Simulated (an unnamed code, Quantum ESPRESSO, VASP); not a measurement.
# Code comparison for K (Im-3m, 1 atom in the cell)

Self-consistent single point, at a second geometry (lattice scaled by 0.98). First geometry:

```yaml
crystal:
  lattice:
    - [-2.64000, 2.64000, 2.64000]
    - [2.64000, -2.64000, 2.64000]
    - [2.64000, 2.64000, -2.64000]
  atoms:
    - { symbol: K, position: [0.00000, 0.00000, 0.00000] }
```

Shared settings, as the unnamed code writes them: kpoints.mp_grid.grid = 9 9 9; scf.occupations.method = gaussian; scf.occupations.width = 0.136 eV. Potentials and cutoffs stand in the table.

| code | model | ΔF from the first geometry (meV/atom) | pressure (GPa) | cutoff |
|---|---|---|---|---|
| unnamed code | PBE, default PAW files | 3.2 | 0.25 | default |
| Quantum ESPRESSO | PBE, SSSP 1.1.2 efficiency (PBE) pseudopotentials | 3.2 | 0.16 | 50 Ry |
| VASP | PBE, VASP's PBE PAW potentials (set 64) | 3.4 | 0.11 | 300 eV |

The spread over the programs that give each value: ΔF from the first geometry within 0.2 meV/atom; pressure within 0.14 GPa.

The unnamed code's pressure is given at a fixed set of plane waves, as the other plane-wave codes print theirs.

The pressures of VASP and Quantum ESPRESSO probably carry a Pulay error at these cutoffs: the three codes nearly agree on the energy change under compression, but not on the pressure. Much of the pressure spread is thus likely a basis-set effect; no cutoff test was made.

The starting cell has typed, rounded lattice constants, without a prior relaxation at this level. For this run, on top of that: lattice scaled by 0.98.

Left out of this page: ABINIT, GPAW, CP2K, Elk, FLEUR and SIESTA (not drawn, or without a comparable value).

Keys are those of the unnamed code.
